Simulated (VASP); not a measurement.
Output of a VASP run:

**OSZICAR**
```
       N       E                     dE             d eps       ncg     rms          rms(c)
DAV:   1     0.502475568449E+02    0.50248E+02   -0.82697E+03  6144   0.122E+03
DAV:   2    -0.349998177536E+02   -0.85247E+02   -0.77799E+02  8460   0.231E+02
DAV:   3    -0.389090888999E+02   -0.39093E+01   -0.38751E+01  7824   0.508E+01
DAV:   4    -0.389602739307E+02   -0.51185E-01   -0.51123E-01  7592   0.673E+00
DAV:   5    -0.389614238897E+02   -0.11500E-02   -0.11495E-02  7644   0.970E-01    0.875E+00
DAV:   6    -0.372425298118E+02    0.17189E+01   -0.17012E+00  7056   0.908E+00    0.512E+00
DAV:   7    -0.366943173294E+02    0.54821E+00   -0.19053E+00  7224   0.968E+00    0.136E+00
DAV:   8    -0.367014244038E+02   -0.71071E-02   -0.56443E-02  7112   0.168E+00    0.103E-01
DAV:   9    -0.367013754151E+02    0.48989E-04   -0.12178E-03  7756   0.291E-01    0.599E-02
DAV:  10    -0.367015799841E+02   -0.20457E-03   -0.23360E-04  7524   0.135E-01    0.307E-02
DAV:  11    -0.367015853934E+02   -0.54093E-05   -0.88130E-06  7848   0.265E-02    0.386E-03
DAV:  12    -0.367015858650E+02   -0.47156E-06   -0.77370E-07  5340   0.836E-03
   1 F= -.36701586E+02 E0= -.36701602E+02  d E =0.478585E-04
```

**OUTCAR**
```
------------------------ aborting loop because EDIFF is reached ----------------------------------------
  FORCE on cell =-STRESS in cart. coord.  units (eV):
  Direction    XX          YY          ZZ          XY          YZ          ZX
  --------------------------------------------------------------------------------------
  Total       -2.4572851     -0.0703395      0.6080882      0.7376916      0.0000000      0.0000000
  in kB     -107.2076619     -3.0688050     26.5299753     32.1843781      0.0000000      0.0000000
  external PRESSURE =     -27.9154972 kB  Pullay stress =       0.0000000 kB
  volume of cell :       36.72
      direct lattice vectors                 reciprocal lattice vectors
     1.249116000 -2.136667000  0.000000000     0.400283080 -0.234009324  0.000000000
     1.249116000  2.136667000  0.000000000     0.400283080  0.234009324  0.000000000
     0.000000000  0.000000000  6.879719000     0.000000000  0.000000000  0.145354774
 POSITION                                       TOTAL-FORCE (eV/Angst)
 -----------------------------------------------------------------------------------
      0.00000      0.00000      1.71993         0.012517      0.135639      0.000000
      0.00000      0.00000      5.15979         3.816735      0.175599      0.000000
      1.24912      0.71222      1.71993        -0.008263     -0.135195      0.000000
      1.32485     -0.71222      5.15979        -3.820988     -0.176043      0.000000
 -----------------------------------------------------------------------------------
    total drift:                                0.000127      0.000004      0.000000
  FREE ENERGIE OF THE ION-ELECTRON SYSTEM (eV)
  ---------------------------------------------------
  free  energy   TOTEN  =       -36.7015858650 eV

  energy  without entropy=      -36.7016337235  energy(sigma->0) =      -36.70160182
```
(Selected blocks of OUTCAR.)

POSCAR:
```
C
1
    1.2491160000    -2.1366670000     0.0000000000
    1.2491160000     2.1366670000     0.0000000000
    0.0000000000     0.0000000000     6.8797190000
C
4
Direct
  0.0000000000   0.0000000000   0.2500000000
  0.0000000000   0.0000000000   0.7500000000
  0.3333330000   0.6666670000   0.2500000000
  0.6969810000   0.3636470000   0.7500000000
```

Question: Reconstruct the remaining input files.

Answer: This is not unique; one that fits is the input of the run itself, PBE GGA, plane waves, VASP's PBE PAW potentials (set 64).

### KPOINTS
```
Automatic mesh
0
Gamma
13 13 4
0 0 0
```

**INCAR**
```
! general
SYSTEM = C
PREC   = Accurate
ENCUT  = 520   ! plane-wave cut-off (eV)
LREAL  = F   ! projection in real space or not
LASPH  = T   ! aspherical one-centre terms

! electronic loop
EDIFF  = 1E-6
NELM   = 100   ! most electronic steps
ALGO   = Normal   ! blocked Davidson

! smearing
ISMEAR = 1   ! Methfessel-Paxton
SIGMA  = 0.1

! functional
GGA    = PE

! ions
ISIF   = 2

! output
LWAVE  = F
LCHARG = F
```

POTCAR, in this order: C (PBE.64 set). Program: vasp_std.

The compound is C in the graphite structure. The cell was not relaxed at this level.
